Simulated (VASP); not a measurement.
All values below come from PBE GGA with D3 dispersion (Becke-Johnson damping), VASP's PBE PAW potentials (set 64) (plane waves; VASP 6.6.1).

VASP input:

INCAR:
```
ALGO=Normal
EDIFF=1E-7
ENCUT=520
GGA=PE
ISIF=2
ISMEAR=-5
IVDW=12
LASPH=.True.
LCHARG=.True.
LMAXMIX=6
LORBIT=11
LREAL=.False.
LWAVE=.False.
NEDOS=601
NELM=100
PREC=Accurate
SYSTEM=HgSe
```

POSCAR:
```
HgSe
1
    0.0000000000     3.0915304091     3.0915304091
    3.0915304091     0.0000000000     3.0915304091
    3.0915304091     3.0915304091     0.0000000000
Hg Se
1 1
Direct
  0.0000000000   0.0000000000   0.0000000000
  0.2500000000   0.2500000000   0.2500000000
```

### KPOINTS
```
Regular mesh
0
G
 12 12 12
0 0 0
```

POTCAR, in this order: Hg Se (PBE.64 set). Program: vasp_std.

Output

OSZICAR:
```
       N       E                     dE             d eps       ncg     rms          rms(c)
DAV:   1     0.111739210359E+03    0.11174E+03   -0.86292E+03  1904   0.122E+03
DAV:   2     0.485424270647E+00   -0.11125E+03   -0.10592E+03  2042   0.278E+02
DAV:   3    -0.435241186125E+01   -0.48378E+01   -0.48154E+01  2257   0.594E+01
DAV:   4    -0.437938101251E+01   -0.26969E-01   -0.26964E-01  2002   0.457E+00
DAV:   5    -0.437953484567E+01   -0.15383E-03   -0.15383E-03  2272   0.328E-01    0.747E+00
DAV:   6    -0.408396651633E+01    0.29557E+00   -0.62207E-01  2688   0.120E+01    0.582E+00
DAV:   7    -0.407478845621E+01    0.91781E-02   -0.12781E-01  2022   0.296E+00    0.263E+00
DAV:   8    -0.407406126529E+01    0.72719E-03   -0.15674E-02  1942   0.181E+00    0.214E-01
DAV:   9    -0.407389209662E+01    0.16917E-03   -0.21848E-03  2212   0.739E-01    0.838E-02
DAV:  10    -0.407389311922E+01   -0.10226E-05   -0.20323E-04  1967   0.210E-01    0.326E-02
DAV:  11    -0.407390965574E+01   -0.16537E-04   -0.53039E-05  1922   0.844E-02    0.134E-02
DAV:  12    -0.407390748973E+01    0.21660E-05   -0.12477E-05  2127   0.548E-02    0.520E-03
DAV:  13    -0.407390778550E+01   -0.29577E-06   -0.16564E-06  1897   0.851E-03    0.289E-03
DAV:  14    -0.407390770001E+01    0.85497E-07   -0.15728E-07  1662   0.463E-03
   1 F= -.47076965E+01 E0= -.47076965E+01  d E =0.000000E+00
```

**OUTCAR**
```
------------------------ aborting loop because EDIFF is reached ----------------------------------------
 Edisp (eV)   -0.63379
  FORCE on cell =-STRESS in cart. coord.  units (eV):
  Direction    XX          YY          ZZ          XY          YZ          ZX
  --------------------------------------------------------------------------------------
  Total      -0.00567    -0.00567    -0.00567     0.00000    -0.00000     0.00000
  in kB      -0.15364    -0.15364    -0.15364     0.00000    -0.00000     0.00000
  external pressure =       -0.15 kB  Pullay stress =        0.00 kB
  volume of cell :       59.09
      direct lattice vectors                 reciprocal lattice vectors
     0.000000000  3.091530409  3.091530409    -0.161732195  0.161732195  0.161732195
     3.091530409  0.000000000  3.091530409     0.161732195 -0.161732195  0.161732195
     3.091530409  3.091530409  0.000000000     0.161732195  0.161732195 -0.161732195
  FREE ENERGIE OF THE ION-ELECTRON SYSTEM (eV)
  ---------------------------------------------------
  free  energy   TOTEN  =        -4.7076965253 eV

  energy  without entropy=       -4.7076965253  energy(sigma->0) =       -4.70769653

 total charge

# of ion       s       p       d       tot
------------------------------------------
    1        0.706   0.377   9.390  10.473
    2        1.465   2.289   0.031   3.785
--------------------------------------------------
tot          2.171   2.666   9.421  14.258
```
(Selected blocks of OUTCAR.)

For a metal the tetrahedron method with Blöchl corrections gives inexact stress and forces.

The compound is HgSe in the zinc blende structure. It was relaxed first, which changed the volume by +5 %.
